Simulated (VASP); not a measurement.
# Mo(100): what the settings do to the work function, part 5 of 5

How far does the level below the vacuum of Mo(100) depend on the numerical settings, and how far on the functional?

VASP 6.6.1, plane waves and PAW; the level of theory is named at each step.

So far, highest filled level below the vacuum (eV): step 2 (the base run, PBE) 3.95; step 12 (a lower cutoff, ENCUT 280, PBE) 3.94; step 13 (another smearing width, SIGMA 0.02, PBE) 3.94; step 14 (another smearing width, SIGMA 0.4, PBE) 3.98; step 15 (another level, functional LDA, disp none) 4.29.

## (17) Another level, functional RPBE, disp none

This step: RPBE; plane waves and PAW (Mo) (VASP 6.6.1).

The input, INCAR:

```
SYSTEM = Mo
PREC = Normal
ENCUT = 350
EDIFF = 1E-06
NELM = 120
ISMEAR = 1
SIGMA = 0.1
LREAL = .FALSE.
ALGO = Normal
GGA = RP
NBANDS = 28
LORBIT = 11
LWAVE = .FALSE.
LCHARG = .FALSE.
KPAR = 4
IDIPOL = 3
LDIPOL = .TRUE.
DIPOL = 0.5 0.5 0.5
LVHAR = .TRUE.
LVACPOTAV = .TRUE.
```

The input, POSCAR:

```
Mo
1.0
    3.1500000000      0.0000000000      0.0000000000
    0.0000000000      3.1500000000      0.0000000000
    0.0000000000      0.0000000000     27.4500000000
Mo
7
Direct
    0.0000000000      0.0000000000      0.3278688525
    0.5000000000      0.5000000000      0.3852459016
    0.0000000000      0.0000000000      0.4426229508
    0.5000000000      0.5000000000      0.5000000000
    0.0000000000      0.0000000000      0.5573770492
    0.5000000000      0.5000000000      0.6147540984
    0.0000000000      0.0000000000      0.6721311475
```

The input, KPOINTS:

```
Automatic mesh
0
Gamma
8 8 1
0 0 0
```

Potentials, in the order of the species: Mo (PBE family, release 64).

Command:

```
> mpirun -np 4 vasp_std
```

Output:

```text
[... set-up lines as in an earlier step ...]
 entering main loop
       N       E                     dE             d eps       ncg     rms          rms(c)
DAV:   1     0.175782463849E+03    0.17578E+03   -0.13328E+04   840   0.877E+02
DAV:   2    -0.524592032940E+02   -0.22824E+03   -0.21611E+03  1116   0.215E+02
DAV:   3    -0.736946023558E+02   -0.21235E+02   -0.20465E+02  1168   0.621E+01
DAV:   4    -0.753220868664E+02   -0.16275E+01   -0.15667E+01  1424   0.154E+01
[...]
DAV:  29    -0.685181835231E+02   -0.28530E-05   -0.85638E-07   636   0.478E-03    0.121E-03
DAV:  30    -0.685181847960E+02   -0.12729E-05   -0.16559E-07   628   0.214E-03    0.483E-04
DAV:  31    -0.685181854055E+02   -0.60947E-06   -0.70954E-08   612   0.113E-03
 [... a notice as in an earlier step ...]

   1 F= -.68518185E+02 E0= -.68519085E+02  d E =0.269872E-02
```

It took 41 s on 4 MPI ranks of AMD EPYC 7R43, shared host; peak memory 0.67 GiB.

From OUTCAR (step 17):

```text
  Total       -5.6977359     -5.6977359     -4.4738333      0.0000000      0.0000000     -0.0000000
  in kB      -33.5157885    -33.5157885    -26.3164267      0.0000000      0.0000000     -0.0000000
  external PRESSURE =     -31.1160013 kB  Pullay stress =       0.0000000 kB

 POSITION                                       TOTAL-FORCE (eV/Angst)
 -----------------------------------------------------------------------------------
      0.00000      0.00000      9.00000        -0.000000      0.000000      1.426864
      1.57500      1.57500     10.57500         0.000000     -0.000000     -1.384150
      0.00000      0.00000     12.15000        -0.000000      0.000000     -0.215934
      1.57500      1.57500     13.72500         0.000000      0.000000     -0.000000
      0.00000      0.00000     15.30000        -0.000000      0.000000      0.215934
      1.57500      1.57500     16.87500         0.000000     -0.000000      1.384150
      0.00000      0.00000     18.45000         0.000000      0.000000     -1.426864
 -----------------------------------------------------------------------------------
    total drift:                                0.000000      0.000000      0.000000

  FREE ENERGIE OF THE ION-ELECTRON SYSTEM (eV)
  ---------------------------------------------------
  free  energy   TOTEN  =       -68.5181854055 eV

  energy  without entropy=      -68.5208841299  energy(sigma->0) =      -68.51908498

[... 2 parts as in an earlier step ...]

[... 1 further part left out ...]
[key lines of the parts left out:]
E-fermi :   0.5242
```

Against the base run its depth below the vacuum changes by -0.19 eV.

## (18) Another level, functional optB88-vdW, disp nonlocal

This step: optB88-vdW; plane waves and PAW (Mo) (VASP 6.6.1).

INCAR: that of step 17 with these lines changed.

```diff
@@ -9,3 +9,8 @@
 ALGO = Normal
-GGA = RP
+GGA = BO
+AGGAC = 0
+LUSE_VDW = .TRUE.
+PARAM1 = 0.1833333333
+PARAM2 = 0.22
+LASPH = .TRUE.
 NBANDS = 28
```

POSCAR is that of step 17.

KPOINTS is that of step 17.

Command:

```
> mpirun -np 4 vasp_std
```

Output:

```text
[banner, memory and clock lines left out]
running    4 mpi-ranks, on    1 nodes
[...]
|                                                                             |
|               ----> ADVICE to this user running VASP <----                  |
|                                                                             |
|     You have switched on vdW-DFT.                                           |
|     This routine was written and supplied by Jiri Klimes. We recommend      |
|     that you carefully read and cite the following publications:            |
|       J. Klimes, D.R. Bowler, A. Michelides                                 |
|          J. Phys.: Cond Matt. 22 022201 (2010)                              |
|       J. Klimes, D.R. Bowler, A. Michelides                                 |
|          Phys. Rev. B. 83, 195131 (2011)                                    |
|     and references therein.                                                 |
|                                                                             |

 [... a notice as in an earlier step ...]

 LDA part: xc-table for (Slater+PW92), standard interpolation
 POSCAR, INCAR and KPOINTS ok, starting setup
[...]
entering main loop
       N       E                     dE             d eps       ncg     rms          rms(c)
DAV:   1     0.189235992870E+03    0.18924E+03   -0.13273E+04   840   0.876E+02
DAV:   2    -0.369798814346E+02   -0.22622E+03   -0.21374E+03  1100   0.214E+02
DAV:   3    -0.588276582395E+02   -0.21848E+02   -0.20980E+02  1180   0.624E+01
DAV:   4    -0.605224417917E+02   -0.16948E+01   -0.16299E+01  1408   0.155E+01
[...]
DAV:  42    -0.540174889735E+02   -0.10301E-05   -0.99720E-07   588   0.831E-03    0.231E-03
DAV:  43    -0.540174931615E+02   -0.41879E-05   -0.25281E-06   632   0.940E-03    0.236E-03
DAV:  44    -0.540174925545E+02    0.60691E-06   -0.12114E-06   556   0.904E-03
 [... a notice as in an earlier step ...]

   1 F= -.54017493E+02 E0= -.54017285E+02  d E =-.622329E-03
```

Run time: 2.7 min. Hardware: 4 MPI ranks; peak memory 1.4 GiB.

OUTCAR, selected parts (step 18):

```text
  Total       -7.5729825     -7.5729825     -5.6119596      0.0000000      0.0000000      0.0000000
  in kB      -44.5465505    -44.5465505    -33.0112264      0.0000000      0.0000000      0.0000000
  external PRESSURE =     -40.7014425 kB  Pullay stress =       0.0000000 kB

 POSITION                                       TOTAL-FORCE (eV/Angst)
 -----------------------------------------------------------------------------------
      0.00000      0.00000      9.00000        -0.000000     -0.000000      1.525217
      1.57500      1.57500     10.57500         0.000000     -0.000000     -1.327351
      0.00000      0.00000     12.15000         0.000000     -0.000000     -0.219325
      1.57500      1.57500     13.72500         0.000000      0.000000      0.000000
      0.00000      0.00000     15.30000        -0.000000      0.000000      0.219325
      1.57500      1.57500     16.87500        -0.000000     -0.000000      1.327351
      0.00000      0.00000     18.45000         0.000000      0.000000     -1.525217
 -----------------------------------------------------------------------------------
    total drift:                                0.000000      0.000000      0.000000

  FREE ENERGIE OF THE ION-ELECTRON SYSTEM (eV)
  ---------------------------------------------------
  free  energy   TOTEN  =       -54.0174925545 eV

  energy  without entropy=      -54.0168702251  energy(sigma->0) =      -54.01728511

[... 2 parts as in an earlier step ...]

[... 1 further part left out ...]
[key lines of the parts left out:]
E-fermi :   0.1616
```

Against the base run its depth below the vacuum changes by +0.34 eV.

## (19) Another level, functional r2SCAN, disp none

This step: r2SCAN; plane waves and PAW (Mo) (VASP 6.6.1).

INCAR: that of step 18 with these lines changed.

```diff
@@ -9,7 +9,3 @@
 ALGO = Normal
-GGA = BO
-AGGAC = 0
-LUSE_VDW = .TRUE.
-PARAM1 = 0.1833333333
-PARAM2 = 0.22
+METAGGA = R2SCAN
 LASPH = .TRUE.
```

POSCAR is that of step 18.

KPOINTS is that of step 18.

Command:

```
> mpirun -np 4 vasp_std
```

Output:

```text
[banner, memory and clock lines left out]
running    4 mpi-ranks, on    1 nodes
[...]
[... a notice as in an earlier step ...]

 LDA part: xc-table for (None), standard interpolation
 POSCAR, INCAR and KPOINTS ok, starting setup
[...]
entering main loop
       N       E                     dE             d eps       ncg     rms          rms(c)
DAV:   1     0.678271682736E+02    0.67827E+02   -0.13592E+04   840   0.894E+02
DAV:   2    -0.162740067657E+03   -0.23057E+03   -0.21867E+03  1108   0.219E+02
DAV:   3    -0.184446533230E+03   -0.21706E+02   -0.20947E+02  1172   0.641E+01
DAV:   4    -0.185952725379E+03   -0.15062E+01   -0.14538E+01  1392   0.151E+01
[...]
DAV:  31    -0.177991238862E+03    0.12835E-05   -0.76099E-07   660   0.100E-02    0.458E-04
DAV:  32    -0.177991241491E+03   -0.26288E-05   -0.10169E-06   684   0.117E-02    0.256E-04
DAV:  33    -0.177991241557E+03   -0.65977E-07   -0.13866E-06   780   0.134E-02
 [... a notice as in an earlier step ...]

   1 F= -.17799124E+03 E0= -.17799191E+03  d E =0.200311E-02
```

Elapsed: 2.1 min, on 4 MPI ranks; peak memory 0.67 GiB.

From OUTCAR (step 19):

```text
  Total       -9.3292152     -9.3292152     -7.7486849      0.0000000      0.0000000     -0.0000000
  in kB      -54.8772367    -54.8772367    -45.5800847      0.0000000      0.0000000     -0.0000000
  external PRESSURE =     -51.7781860 kB  Pullay stress =       0.0000000 kB

 POSITION                                       TOTAL-FORCE (eV/Angst)
 -----------------------------------------------------------------------------------
      0.00000      0.00000      9.00000         0.000000      0.000000      1.877653
      1.57500      1.57500     10.57500         0.000000     -0.000000     -1.523053
      0.00000      0.00000     12.15000         0.000000     -0.000000     -0.210702
      1.57500      1.57500     13.72500         0.000000     -0.000000      0.000000
      0.00000      0.00000     15.30000         0.000000     -0.000000      0.210702
      1.57500      1.57500     16.87500         0.000000     -0.000000      1.523053
      0.00000      0.00000     18.45000        -0.000000      0.000000     -1.877653
 -----------------------------------------------------------------------------------
    total drift:                                0.000000      0.000000      0.000000

  FREE ENERGIE OF THE ION-ELECTRON SYSTEM (eV)
  ---------------------------------------------------
  free  energy   TOTEN  =      -177.9912415567 eV

  energy  without entropy=     -177.9932446716  energy(sigma->0) =     -177.99190926

[... 2 parts as in an earlier step ...]

[... 1 further part left out ...]
[key lines of the parts left out:]
E-fermi :   0.4353
```

Against the base run its depth below the vacuum changes by -0.11 eV.

## (20) The series together

Times are for 4 MPI ranks of AMD EPYC 7R43, shared host. The series side by side:

| no. | functional | highest filled level below the vacuum (eV) | time | memory (GiB) |
| --- | --- | --- | --- | --- |
| 1 | LDA | 4.292 | 28 s | 0.56 |
| 2 | PBEsol | 4.051 | 27 s | 0.62 |
| 3 | RPBE | 3.757 | 41 s | 0.67 |
| 4 | optB88-vdW | 4.289 | 2.7 min | 1.4 |
| 5 | r2SCAN | 3.836 | 2.1 min | 0.67 |

## (21) With spin orbit coupling

This step: PBE, spin-orbit coupling; plane waves and PAW (Mo) (VASP 6.6.1).

For heavy elements spin-orbit coupling shifts the highest filled levels.

INCAR: that of step 19 with these lines changed.

```diff
@@ -9,5 +9,10 @@
 ALGO = Normal
-METAGGA = R2SCAN
+GGA = PE
+LNONCOLLINEAR = .TRUE.
+MAGMOM = 0 0 0 0 0 0 0 0 0 0 0 0 0 0 0 0 0 0 0 0 0
+NBANDS = 56
+GGA_COMPAT = .FALSE.
 LASPH = .TRUE.
-NBANDS = 28
+LSORBIT = .TRUE.
+LMAXMIX = 4
 LORBIT = 11
```

POSCAR is that of step 19.

KPOINTS is that of step 19.

Command:

```
> mpirun -np 4 vasp_ncl
```

Output:

```text
[... set-up lines as in an earlier step ...]
 entering main loop
       N       E                     dE             d eps       ncg     rms          rms(c)
DAV:   1     0.174378024201E+03    0.17438E+03   -0.13092E+04  1680   0.877E+02
DAV:   2    -0.548245931702E+02   -0.22920E+03   -0.21272E+03  2184   0.218E+02
DAV:   3    -0.775800791132E+02   -0.22755E+02   -0.21732E+02  2320   0.642E+01
DAV:   4    -0.794908433541E+02   -0.19108E+01   -0.18215E+01  2816   0.162E+01
[...]
DAV:  30    -0.724316135776E+02   -0.28145E-05   -0.31797E-07  1256   0.258E-03    0.764E-04
DAV:  31    -0.724316150091E+02   -0.14314E-05   -0.15179E-07  1232   0.179E-03    0.529E-04
DAV:  32    -0.724316156205E+02   -0.61143E-06   -0.60131E-08  1224   0.112E-03
 [... a notice as in an earlier step ...]

   1 F= -.72431616E+02 E0= -.72431921E+02  d E =0.915765E-03  mag=     0.0000     0.0000    -0.0000
```

Wall time 3.1 min (4 MPI ranks); peak memory 1.6 GiB; 12 min of CPU time.

OUTCAR, selected parts (step 21):

```text
  Total       -7.9433253     -7.9433253     -6.2479334      0.0000000      0.0000000      0.0000000
  in kB      -46.7250174    -46.7250174    -36.7522151      0.0000000      0.0000000      0.0000000
  external PRESSURE =     -43.4007500 kB  Pullay stress =       0.0000000 kB

 POSITION                                       TOTAL-FORCE (eV/Angst)
 -----------------------------------------------------------------------------------
      0.00000      0.00000      9.00000         0.000000     -0.000000      1.600722
      1.57500      1.57500     10.57500         0.000000     -0.000000     -1.359848
      0.00000      0.00000     12.15000         0.000000     -0.000000     -0.212590
      1.57500      1.57500     13.72500         0.000000     -0.000000      0.000000
      0.00000      0.00000     15.30000        -0.000000     -0.000000      0.212590
      1.57500      1.57500     16.87500         0.000000      0.000000      1.359848
      0.00000      0.00000     18.45000         0.000000      0.000000     -1.600722
 -----------------------------------------------------------------------------------
    total drift:                                0.000000      0.000000     -0.000000

  FREE ENERGIE OF THE ION-ELECTRON SYSTEM (eV)
  ---------------------------------------------------
  free  energy   TOTEN  =       -72.4316156205 eV

  energy  without entropy=      -72.4325313858  energy(sigma->0) =      -72.43192088

 magnetization (x)
# of ion       s       p       d       tot
------------------------------------------
    1        0.000   0.000  -0.000  -0.000
    2        0.000   0.000  -0.000  -0.000
    3        0.000   0.000   0.000   0.000
    4        0.000  -0.000   0.000   0.000
    5        0.000   0.000   0.000   0.000
    6        0.000   0.000  -0.000  -0.000
    7        0.000   0.000   0.000   0.000
--------------------------------------------------
tot          0.000  -0.000  -0.000  -0.000

 magnetization (y)
# of ion       s       p       d       tot
------------------------------------------
    1        0.000   0.000   0.000   0.000
    2        0.000   0.000   0.000   0.000
    3        0.000   0.000   0.000   0.000
    4        0.000   0.000   0.000   0.000
    5        0.000   0.000   0.000   0.000
    6        0.000   0.000   0.000   0.000
    7        0.000   0.000   0.000   0.000
--------------------------------------------------
tot          0.000   0.000   0.000   0.000

 magnetization (z)
# of ion       s       p       d       tot
------------------------------------------
    1       -0.000   0.000  -0.000  -0.000
    2       -0.000  -0.000  -0.000  -0.000
    3       -0.000   0.000   0.000   0.000
    4       -0.000  -0.000   0.000   0.000
    5       -0.000   0.000  -0.000  -0.000
    6       -0.000  -0.000  -0.000  -0.000
    7       -0.000   0.000  -0.000  -0.000
--------------------------------------------------
tot         -0.000  -0.000   0.000   0.000

[... 1 part as in an earlier step ...]

[... 2 further parts left out ...]
[key lines of the parts left out:]
E-fermi :   0.3810
```

LASPH is switched on together with spin-orbit coupling, so the change from the scalar run holds both.

Numbers from this step:

- electronic cycles: 32
- free energy (TOTEN): -72.4316 eV
- energy at zero smearing: -72.4319 eV
- Fermi energy: 0.381 eV
- vacuum levels: 4.346, 4.346 eV
- work functions of the upper and lower face: 3.965, 3.965 eV
- highest filled level below the vacuum: 3.965 eV

The spin moment in the PAW sphere vanishes on all atoms.

Against the base run its depth below the vacuum changes by +0.02 eV.

## (22) Cost and result by level

Times are for 4 MPI ranks of AMD EPYC 7R43, shared host. Results by setting:

| no. | run | electronic cycles | bands | pressure (GPa) | eigenvalues first band | highest filled level below the vacuum (eV) | time | memory (GiB) |
| --- | --- | --- | --- | --- | --- | --- | --- | --- |
| 1 | base run | 26 | 28 | -4.378 | 13 | 3.947 | 24 s | 0.63 |
| 2 | series over the cutoff | 29 | 28 | -6.149 | 13 | 3.937 | 14 s | 0.45 |
| 3 | series over the cutoff | 31 | 28 | -4.435 | 13 | 3.945 | 21 s | 0.57 |
| 4 | series over the smearing | 30 | 28 | -4.381 | 13 | 3.937 | 27 s | 0.66 |
| 5 | series over the smearing | 30 | 28 | -4.354 | 13 | 3.976 | 26 s | 0.65 |
| 6 | with spin orbit coupling | 32 | 56 | -4.340 | 35 | 3.965 | 3.1 min | 1.6 |

## (23) All runs together

This step: slab, study of settings, base PBE; plane waves and PAW (VASP 6.6.1).

Derived from the runs above.

This step gave:

| Property | Result |
| --- | --- |
| highest filled level below the vacuum | 3.947 eV |

Energies of other functionals are not comparable and are left out. All runs:

| change from the base run | level below the vacuum (eV) | shift (eV) | energy change (meV/atom) | core seconds |
| --- | --- | --- | --- | --- |
| base | 3.947 | 0 | 0 | 96 |
| mesh 3 x 3 | 4.54 | 0.593 | 136.6 | 25.6 |
| mesh 5 x 5 | 3.964 | 0.017 | -6.7 | 44 |
| mesh 12 x 12 | 3.948 | 0.001 | 1.3 | 168 |
| vacuum 5 A | - | - | -29.4 | 47.2 |
| vacuum 8 A | - | - | -1.2 | 73.6 |
| vacuum 24 A | 3.95 | 0.004 | 0 | 132 |
| cutoff 210 eV | 3.937 | -0.01 | 4.4 | 56.8 |
| cutoff 280 eV | 3.945 | -0.002 | 3.5 | 84 |
| smearing 0.02 eV | 3.937 | -0.01 | -0.1 | 108 |
| smearing 0.4 eV | 3.976 | 0.029 | -0.1 | 104 |
| LDA | 4.292 | 0.345 | - | 112 |
| PBEsol | 4.051 | 0.104 | - | 108 |
| RPBE | 3.757 | -0.19 | - | 164 |
| optB88-vdW | 4.289 | 0.342 | - | 652 |
| r2SCAN | 3.836 | -0.111 | - | 512 |
| spin-orbit coupling | 3.965 | 0.018 | - | 744 |

## (24) What came out

```yaml
highest_filled_level_below_the_vacuum: 3.95 eV
```

In words: The base run puts the highest filled level 3.95 eV below the vacuum at the upper face. Among the meshes tried the largest shift is 0.59 eV (mesh 3 x 3, at 0.27 times the cost). The vacuum widths shift it by about 0.01 eV or less. The lower cutoffs shift it by about 0.01 eV or less. Among the smearing widths the largest shift is 0.03 eV (smearing 0.4 eV, at 1.1 times the cost). With vacuum 5 A and vacuum 8 A no flat vacuum forms, so no level is given there, and the line on vacuum widths holds for the others alone. The functionals span 0.54 eV, from RPBE to LDA. The program warns that it found no field-free region at its default tolerance, also in runs whose level could not be checked against a flat part of the potential; that adds doubt to those levels. The thickness of the slab was not varied, and the small cell can't reconstruct. The run with spin-orbit coupling also switches on LASPH, which the base run lacks. Costs come from a shared host, and the base run also writes a finer density of states, so small ratios mean little. All runs hold the atoms as cut and share one family of PAW data sets, so relaxation and each functional's own lattice are left out. LASPH is on in the runs with optB88-vdW and r2SCAN and off in those with LDA, PBE, PBEsol and RPBE, so these rows differ in more than the functional.

[Lines on the potential files, build, host, timing and source positions are cut from VASP's logs without a mark.]

[Logs are printed without paths, hosts, clocks, repeated set-up lines and the standing remarks that a program may print on its own settings, such as how far it seeks lower states.]

[Hosts, paths, dates, database ids (printed as entryN), source tags and the programs' standing remarks are cut or masked in the printed files.]

[Runs that stopped without an error message from VASP are left out.]

[In band tables of VASP the shares of atoms and orbitals are scaled to a sum of 1 inside the atoms' spheres.]
